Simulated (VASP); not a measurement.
# Al32H4CO49 in VASP: single point with PBE+D3(BJ)

Aim: the single point of Al32H4CO49 with PBE+D3(BJ).

Program: VASP 6.6.1. These are calculated values, not measurements. Logs are shortened: lines on timing, memory, paths and dates and some standing lists are left out, and cuts for length are marked.

## Step 1: The slab as given

The cell holds a slab with vacuum, 86 atoms: a = 9.518 Å, b = 9.518 Å, c = 23.672 Å, α = 90.00°, β = 90.00°, γ = 120.00°.

The cell was built by a generator and needn't be a form met in nature.

## Step 2: Single point, PBE+D3(BJ)

INCAR

```
SYSTEM = Al32H4CO49
PREC = Accurate ; ENCUT = 400
EDIFF = 1E-7 ; ISMEAR = 0
SIGMA = 0.05 ; LREAL = Auto
LASPH = .TRUE. ; NELM = 100
ALGO = Fast ; ISIF = 2
LWAVE = .FALSE. ; LCHARG = .FALSE.
GGA = PE ; IVDW = 12
NBANDS = 248 ; ISYM = 0
LUSENCCL = .FALSE.
```

KPOINTS

```
Automatic mesh
0
G
  1 1 1
  0 0 0
```

POSCAR

```
Al32H4CO49
1.0
    9.5180000000      0.0000000000      0.0000000000
   -4.7590000000      8.2428297932      0.0000000000
    0.0000000000      0.0000000000     23.6715122133
Al O C H
32 49 1 4
Direct
    0.0000000000      0.0000000000      0.1970793680
    0.3333333333      0.1666666667      0.3800137447
    0.3333333333      0.1666666667      0.2678822892
    0.1666666667      0.3333333333      0.4508166659
    0.0000000000      0.0000000000      0.3593494775
    0.3333333333      0.1666666667      0.1056121796
    0.1666666667      0.3333333333      0.1764151008
    0.1666666667      0.3333333333      0.2885465564
    0.0000000000      0.5000000000      0.1970793680
    0.3333333333      0.6666666667      0.3800137447
    0.3333333333      0.6666666667      0.2678822892
    0.1666666667      0.8333333333      0.4508166659
    0.0000000000      0.5000000000      0.3593494775
    0.3333333333      0.6666666667      0.1056121796
    0.1666666667      0.8333333333      0.1764151008
    0.1666666667      0.8333333333      0.2885465564
    0.5000000000      0.0000000000      0.1970793680
    0.8333333333      0.1666666667      0.3800137447
    0.8333333333      0.1666666667      0.2678822892
    0.6666666667      0.3333333333      0.4508166659
    0.5000000000      0.0000000000      0.3593494775
    0.8333333333      0.1666666667      0.1056121796
    0.6666666667      0.3333333333      0.1764151008
    0.6666666667      0.3333333333      0.2885465564
    0.5000000000      0.5000000000      0.1970793680
    0.8333333333      0.6666666667      0.3800137447
    0.8333333333      0.6666666667      0.2678822892
    0.6666666667      0.8333333333      0.4508166659
    0.5000000000      0.5000000000      0.3593494775
    0.8333333333      0.6666666667      0.1056121796
    0.6666666667      0.8333333333      0.1764151008
    0.6666666667      0.8333333333      0.2885465564
    0.1531200000      0.0000000000      0.1410136402
    0.0000000000      0.1531200000      0.1410136402
    0.3468800000      0.3468800000      0.1410136402
    0.4864533333      0.1666666667      0.3239480170
    0.3333333333      0.3197866667      0.3239480170
    0.1802133333      0.0135466667      0.3239480170
    0.3468800000      0.0000000000      0.4154152053
    0.0000000000      0.3468800000      0.4154152053
    0.1531200000      0.1531200000      0.4154152053
    0.0135466667      0.3333333333      0.2324808286
    0.1666666667      0.1802133333      0.2324808286
    0.3197866667      0.4864533333      0.2324808286
    0.1531200000      0.5000000000      0.1410136402
    0.0000000000      0.6531200000      0.1410136402
    0.3468800000      0.8468800000      0.1410136402
    0.4864533333      0.6666666667      0.3239480170
    0.3333333333      0.8197866667      0.3239480170
    0.1802133333      0.5135466667      0.3239480170
    0.3468800000      0.5000000000      0.4154152053
    0.0000000000      0.8468800000      0.4154152053
    0.1531200000      0.6531200000      0.4154152053
    0.0135466667      0.8333333333      0.2324808286
    0.1666666667      0.6802133333      0.2324808286
    0.3197866667      0.9864533333      0.2324808286
    0.6531200000      0.0000000000      0.1410136402
    0.5000000000      0.1531200000      0.1410136402
    0.8468800000      0.3468800000      0.1410136402
    0.9864533333      0.1666666667      0.3239480170
    0.8333333333      0.3197866667      0.3239480170
    0.6802133333      0.0135466667      0.3239480170
    0.8468800000      0.0000000000      0.4154152053
    0.5000000000      0.3468800000      0.4154152053
    0.6531200000      0.1531200000      0.4154152053
    0.5135466667      0.3333333333      0.2324808286
    0.6666666667      0.1802133333      0.2324808286
    0.8197866667      0.4864533333      0.2324808286
    0.6531200000      0.5000000000      0.1410136402
    0.5000000000      0.6531200000      0.1410136402
    0.8468800000      0.8468800000      0.1410136402
    0.9864533333      0.6666666667      0.3239480170
    0.8333333333      0.8197866667      0.3239480170
    0.6802133333      0.5135466667      0.3239480170
    0.8468800000      0.5000000000      0.4154152053
    0.5000000000      0.8468800000      0.4154152053
    0.6531200000      0.6531200000      0.4154152053
    0.5135466667      0.8333333333      0.2324808286
    0.6666666667      0.6802133333      0.2324808286
    0.8197866667      0.9864533333      0.2324808286
    0.6666666667      0.8333333333      0.5331008894
    0.5310560981      0.7394137556      0.5675875338
    0.7595125997      0.8976354812      0.5567122105
    0.5491672309      0.6559992391      0.5944094921
    0.4294775598      0.6690690166      0.5392836682
    0.5022201613      0.8153955510      0.5944123924
```

Potentials or basis: VASP PAW PBE potentials, release 64 (Al, O, C, H).

Run with:

```console
> cat potpaw_PBE.64/Al/POTCAR potpaw_PBE.64/O/POTCAR potpaw_PBE.64/C/POTCAR potpaw_PBE.64/H/POTCAR > POTCAR
> mpirun -np 1 vasp_gam > vasp.out
```

OUTCAR:

```text
SYSTEM = Al32H4CO49
   PREC = Accurate
   ENCUT = 400
   EDIFF = 1E-7
   ISMEAR = 0
   LREAL = Auto
   LASPH = .TRUE.
   NELM = 100
   ISIF = 2
   GGA = PE
   IVDW = 12
   ISYM = 0
 IVDW          = 12

 ion  position               nearest neighbor table
   1  0.000  0.000  0.197-  80 1.85  43 1.85  54 1.85  71 1.97  34 1.97  33 1.97   7 2.79  31 2.79
                            15 2.79  27 3.22   3 3.22  19 3.22
   2  0.333  0.167  0.380-  41 1.85  64 1.85  39 1.85  37 1.97  38 1.97  36 1.97   3 2.65  29 2.79
                             5 2.79  21 2.79   4 3.22  12 3.22  20 3.22
   3  0.333  0.167  0.268-  43 1.85  66 1.85  56 1.85  37 1.97  38 1.97  36 1.97   2 2.65   8 2.79
                            16 2.79  24 2.79  25 3.22   1 3.22  17 3.22
   4  0.167  0.333  0.451-  41 1.85  51 1.85  40 1.85   2 3.22  10 3.22  18 3.22
   5  0.000  0.000  0.359-  38 1.85  73 1.85  60 1.85  41 1.97  52 1.97  63 1.97  26 2.79   2 2.79
                            18 2.79   8 3.22  32 3.22  16 3.22
   6  0.333  0.167  0.106-  35 1.85  33 1.85  58 1.85   7 3.22  15 3.22  23 3.22
   7  0.167  0.333  0.176-  35 1.85  34 1.85  45 1.85  43 1.97  44 1.97  42 1.97   8 2.65   1 2.79
                            25 2.79   9 2.79   6 3.22  14 3.22  22 3.22
   8  0.167  0.333  0.289-  37 1.85  60 1.85  50 1.85  43 1.97  44 1.97  42 1.97   7 2.65   3 2.79
                            11 2.79  19 2.79   5 3.22  29 3.22  13 3.22
   9  0.000  0.500  0.197-  68 1.85  55 1.85  42 1.85  59 1.97  46 1.97  45 1.97  15 2.79  23 2.79
                             7 2.79  19 3.22  11 3.22  27 3.22
  10  0.333  0.667  0.380-  53 1.85  76 1.85  51 1.85  49 1.97  50 1.97  48 1.97  11 2.65  21 2.79
[... 16 lines left out ...]
                            32 2.79   8 2.79   9 3.22  17 3.22   1 3.22
  20  0.667  0.333  0.451-  65 1.85  75 1.85  64 1.85  18 3.22  26 3.22   2 3.22
  21  0.500  0.000  0.359-  62 1.85  49 1.85  36 1.85  65 1.97  76 1.97  39 1.97  10 2.79  18 2.79
                             2 2.79  24 3.22  16 3.22  32 3.22
  22  0.833  0.167  0.106-  59 1.85  57 1.85  34 1.85  23 3.22  31 3.22   7 3.22
  23  0.667  0.333  0.176-  59 1.85  58 1.85  69 1.85  67 1.97  68 1.97  66 1.97  24 2.65  17 2.79
                             9 2.79  25 2.79  22 3.22  30 3.22   6 3.22
  24  0.667  0.333  0.289-  61 1.85  36 1.85  74 1.85  67 1.97  68 1.97  66 1.97  23 2.65  19 2.79
                            27 2.79   3 2.79  21 3.22  13 3.22  29 3.22
  25  0.500  0.500  0.197-  44 1.85  79 1.85  66 1.85  70 1.97  35 1.97  69 1.97  31 2.79   7 2.79
                            23 2.79   3 3.22  27 3.22  11 3.22
  26  0.833  0.667  0.380-  77 1.85  52 1.85  75 1.85  73 1.97  74 1.97  72 1.97  27 2.65   5 2.79
                            29 2.79  13 2.79  28 3.22  20 3.22  12 3.22
  27  0.833  0.667  0.268-  79 1.85  54 1.85  68 1.85  73 1.97  74 1.97  72 1.97  26 2.65  32 2.79
                            24 2.79  16 2.79   1 3.22  25 3.22   9 3.22
  28  0.667  0.833  0.451-  77 1.85  63 1.85  76 1.85  81 1.95  26 3.22  18 3.22  10 3.22
  29  0.500  0.500  0.359-  74 1.85  37 1.85  48 1.85  64 1.97  77 1.97  51 1.97   2 2.79  26 2.79
                            10 2.79  32 3.22   8 3.22  24 3.22
  30  0.833  0.667  0.106-  71 1.85  69 1.85  46 1.85  31 3.22  23 3.22  15 3.22
  31  0.667  0.833  0.176-  71 1.85  70 1.85  57 1.85  79 1.97  80 1.97  78 1.97  32 2.65  25 2.79
                             1 2.79  17 2.79  30 3.22  22 3.22  14 3.22
  32  0.667  0.833  0.289-  73 1.85  48 1.85  62 1.85  79 1.97  80 1.97  78 1.97  31 2.65  27 2.79
                            19 2.79  11 2.79  29 3.22   5 3.22  21 3.22
  33  0.153  0.000  0.141-   6 1.85  15 1.85   1 1.97
  34  0.000  0.153  0.141-   7 1.85  22 1.85   1 1.97
  35  0.347  0.347  0.141-   6 1.85   7 1.85  25 1.97
  36  0.486  0.167  0.324-  21 1.85  24 1.85   2 1.97   3 1.97
  37  0.333  0.320  0.324-  29 1.85   8 1.85   2 1.97   3 1.97
  38  0.180  0.014  0.324-   5 1.85  16 1.85   2 1.97   3 1.97
  39  0.347  0.000  0.415-  12 1.85   2 1.85  21 1.97
  40  0.000  0.347  0.415-  18 1.85   4 1.85  13 1.97
  41  0.153  0.153  0.415-   4 1.85   2 1.85   5 1.97
  42  0.014  0.333  0.232-  19 1.85   9 1.85   8 1.97   7 1.97
[... 30 lines left out ...]
  73  0.833  0.820  0.324-   5 1.85  32 1.85  26 1.97  27 1.97
  74  0.680  0.514  0.324-  29 1.85  24 1.85  26 1.97  27 1.97
  75  0.847  0.500  0.415-  20 1.85  26 1.85  13 1.97
  76  0.500  0.847  0.415-  10 1.85  28 1.85  21 1.97
  77  0.653  0.653  0.415-  28 1.85  26 1.85  29 1.97
  78  0.514  0.833  0.232-  11 1.85  17 1.85  32 1.97  31 1.97
  79  0.667  0.680  0.232-  27 1.85  25 1.85  32 1.97  31 1.97
  80  0.820  0.986  0.232-   1 1.85  19 1.85  32 1.97  31 1.97
  81  0.667  0.833  0.533-  83 0.96  82 1.41  28 1.95
  82  0.531  0.739  0.568-  85 1.09  86 1.10  84 1.10  81 1.41
  83  0.760  0.898  0.557-  81 0.96
  84  0.549  0.656  0.594-  82 1.10
  85  0.429  0.669  0.539-  82 1.09
[... 242 lines left out ...]
   NELM   =    100;   NELMIN=  2; NELMDL= -5     # of ELM steps
   EDIFF  = 0.1E-06   stopping-criterion for ELM
   LREAL  =      T    real-space projection
   EDIFFG = 0.1E-05   stopping-criterion for IOM
   NSW    =      0    number of steps for IOM
   IBRION =     -1    ionic relax: 0-MD 1-quasi-New 2-CG
   NFREE  =      0    steps in history (QN), initial steepest desc. (CG)
   ISIF   =      2    stress and relaxation
   ISYM   =      0    0-nonsym 1-usesym 2-fastsym
   POTIM  = 0.5000    time-step for ionic-motion
   TEBEG  =    0.0;   TEEND  =   0.0 temperature during run
   PSTRESS=    0.0 pullay stress
   NELECT =     398.0000    total number of electrons
   NUPDOWN=      -1.0000    fix difference up-down
   EMIN   =  10.00;   EMAX   =-10.00  energy-range for DOS
   EFERMI =   0.00;   METHOD = LEGACY
   ISMEAR =     0;   SIGMA  =   0.05  broadening in eV -4-tet -1-fermi 0-gaus
   EFERMI_NEDOS =   21; number of points for ismear=-14 and -15
   IALGO  =     68    algorithm
   IMIX   =      4    mixing-type and parameters
     AMIX     =   0.40;   BMIX     =  1.00
     AMIX_MAG =   1.60;   BMIX_MAG =  1.00
  volume/ion in A,a.u.               =      21.59       145.73
  Fermi-wavevector in a.u.,A,eV,Ry     =   0.979685  1.851336 13.058639  0.959783
  Thomas-Fermi vector in A             =   2.110557
   LORBIT       =      0    0 simple, 1 ext, 2 COOP (PROOUT), +10 PAW based schemes
   GGA     = PE    functional components
   LHFCALC =     F    Hartree Fock is set to
   AEXX    =    0.0000 exact exchange contribution
   IVDW    =    12    specifies the selected vdW correction
   LEPSILON=     F    determine dielectric tensor
   LRPA    =     F    only Hartree local field effects (RPA)
 non-spin polarized calculation
 RMM-DIIS sequential band-by-band and
 Gauss-broadening in eV      SIGMA  =   0.05
  energy-cutoff  :      400.00
  volume of cell :     1857.15
 maximum number of plane-waves:     16839
 NGX is ok and might be reduce to    64
   NGX = 31   NGY = 31   NGZ = 77

 number of electron     397.9999984 magnetization

 Free energy of the ion-electron system (eV)
  ---------------------------------------------------
  ext. energy  EPLUGINS =         0.00000000
  ---------------------------------------------------
  free energy    TOTEN  =      -596.14057906 eV

  energy without entropy =     -596.11509938  energy(sigma->0) =     -596.12783922

 E-fermi :   0.9040     XC(G=0):  -5.4494

 val. band max:        0.8461998875   @ k =   0.0000   0.0000   0.0000
 cond. band min:       0.9511299921   @ k =   0.0000   0.0000   0.0000
 fundamental gap:      0.1049301046
 Fermi energy:         0.9039859046

 k-point     1 :       0.0000    0.0000    0.0000
  band No.  band energies     occupation
      1     -24.3699      2.00000
      2     -18.8713      2.00000
      3     -18.0225      2.00000
      4     -18.0051      2.00000
      5     -18.0048      2.00000
      6     -17.9867      2.00000
[... 203 lines left out ...]
    210       4.0632      0.00000
    211       4.2816      0.00000
 [bands above 211 left out]

------------------------ aborting loop because EDIFF is reached ----------------------------------------

 Edisp (eV)  -14.42198

 E8    (eV) :    -5.5761

  FORCE on cell =-STRESS in cart. coord.  units (eV):
  Direction    XX          YY          ZZ          XY          YZ          ZX
  --------------------------------------------------------------------------------------
  -------------------------------------------------------------------------------------
  Total     -22.43866   -22.69295   -87.70514     1.35792    -0.41028    -0.49386
  in kB     -19.35796   -19.57734   -75.66370     1.17149    -0.35395    -0.42606
  external pressure =      -38.20 kB  Pullay stress =        0.00 kB

 VOLUME and BASIS-vectors are now :
 -----------------------------------------------------------------------------
  energy-cutoff  :      400.00
  volume of cell :     1857.15
      direct lattice vectors                 reciprocal lattice vectors
     9.518000000  0.000000000  0.000000000     0.105064089  0.060658780 -0.000000000
    -4.759000000  8.242829793  0.000000000     0.000000000  0.121317560  0.000000000
     0.000000000  0.000000000 23.671512213     0.000000000 -0.000000000  0.042244872

 POSITION                                       TOTAL-FORCE (eV/Angst)
 -----------------------------------------------------------------------------------
      0.00000      0.00000      4.66517        -0.010791     -0.005827     -2.005334
      2.37950      1.37380      8.99550         0.012052     -0.004085      0.684210
      2.37950      1.37380      6.34118         0.005301     -0.002606     -0.096014
      0.00000      2.74761     10.67151        -0.043947     -0.078391     -6.400038
      0.00000      0.00000      8.50635        -0.338967     -0.030098      2.047683
      2.37950      1.37380      2.50000         0.000103     -0.000005      6.526856
[... 78 lines left out ...]
      0.90367      5.51502     12.76566        -0.212468     -0.190438     -0.203410
      0.89966      6.72117     14.07064        -0.069018      0.216213     -0.006413
 -----------------------------------------------------------------------------------
    total drift:                               -0.000098      0.000064     -0.006758

  FREE ENERGIE OF THE ION-ELECTRON SYSTEM (eV)
  ---------------------------------------------------
  free  energy   TOTEN  =      -610.5625561927 eV

  energy  without entropy=     -610.5370765133  energy(sigma->0) =     -610.54981635
```

Run time: 6.1 min. Hardware: 1 × NVIDIA H100 80GB with 1 thread of AMD EPYC 7R13 (Zen 3), shared host; peak memory 1.9 GiB.

What came out:

```yaml
Free_energy: -610.5626 eV
Largest_force: 6.527 eV/Å
Band_gap_on_the_k_mesh: 0.10 eV, direct
Dispersion_energy_per_atom: -0.168 eV
```

Forces on the atoms (eV/Å):
```
Al  -0.011 -0.006 -2.005
Al   0.012 -0.004  0.684
Al   0.005 -0.003 -0.096
Al  -0.044 -0.078 -6.400
Al  -0.339 -0.030  2.048
Al   0.000  0.000  6.527
Al  -0.002  0.001 -0.759
Al  -0.038 -0.039  0.059
Al  -0.001  0.000 -2.014
Al   0.170  0.325  0.689
Al   0.049  0.039 -0.024
Al   0.019  0.010 -6.420
Al  -0.022 -0.007  1.939
Al   0.000  0.000  6.526
Al   0.000 -0.001 -0.759
Al   0.049 -0.014  0.066
Al   0.010 -0.006 -2.005
Al   0.148 -0.302  0.738
Al   0.003 -0.056 -0.022
Al  -0.006  0.036 -6.437
Al   0.186 -0.264  2.049
Al   0.001  0.000  6.526
Al   0.002  0.001 -0.757
Al  -0.015  0.056  0.073
Al   0.002  0.012 -2.004
Al  -0.371 -0.010  0.748
Al  -0.057  0.017 -0.017
Al   0.107  0.091 -5.831
Al   0.202  0.334  2.045
Al  -0.001 -0.001  6.526
Al   0.000 -0.001 -0.743
Al   0.002 -0.002  0.184
O    1.894  0.599 -1.448
O   -1.466  1.341 -1.448
O   -0.428 -1.940 -1.447
O    0.083 -0.126 -0.085
O    0.055  0.146 -0.071
O   -0.155 -0.012 -0.081
O   -1.916 -0.574  1.449
O    1.466 -1.270  1.428
O    0.470  1.948  1.440
O   -0.105  0.147  0.100
O   -0.049 -0.154  0.114
O    0.159  0.004  0.102
O    1.893  0.600 -1.449
O   -1.467  1.340 -1.449
O   -0.429 -1.940 -1.448
O    0.024 -0.195 -0.212
O   -0.069  0.137 -0.187
O   -0.183 -0.047 -0.070
O   -1.919 -0.651  1.549
O    1.542 -1.306  1.493
O    0.401  1.895  1.459
O   -0.084  0.137  0.100
O   -0.073 -0.167  0.101
O    0.158  0.034  0.112
O    1.894  0.600 -1.452
O   -1.466  1.340 -1.448
O   -0.427 -1.940 -1.449
O    0.158 -0.008 -0.184
O    0.061  0.183 -0.085
O   -0.180  0.057 -0.208
O   -1.748 -0.431  1.400
O    1.439 -1.373  1.457
O    0.370  1.983  1.479
O   -0.112  0.119  0.111
O   -0.075 -0.142  0.100
O    0.183  0.018  0.097
O    1.894  0.599 -1.449
O   -1.467  1.339 -1.452
O   -0.427 -1.940 -1.451
O    0.139 -0.136 -0.079
O    0.145  0.133 -0.213
O   -0.082 -0.133 -0.203
O   -1.825 -0.625  1.443
O    1.241 -1.379  1.398
O    0.481  1.703  1.301
O   -0.110  0.141  0.080
O   -0.068 -0.165  0.079
O    0.178  0.026  0.081
O    0.470  0.470 -0.801
C   -1.019 -0.939  0.646
H    0.560  0.513 -0.168
H    0.210 -0.087 -0.007
H   -0.212 -0.190 -0.203
H   -0.069  0.216 -0.006
```

Caveat: the cutoff is under 1.25 times the usual one of these potentials, so pressure, stress and relaxed cells hold a basis-set (Pulay) error.
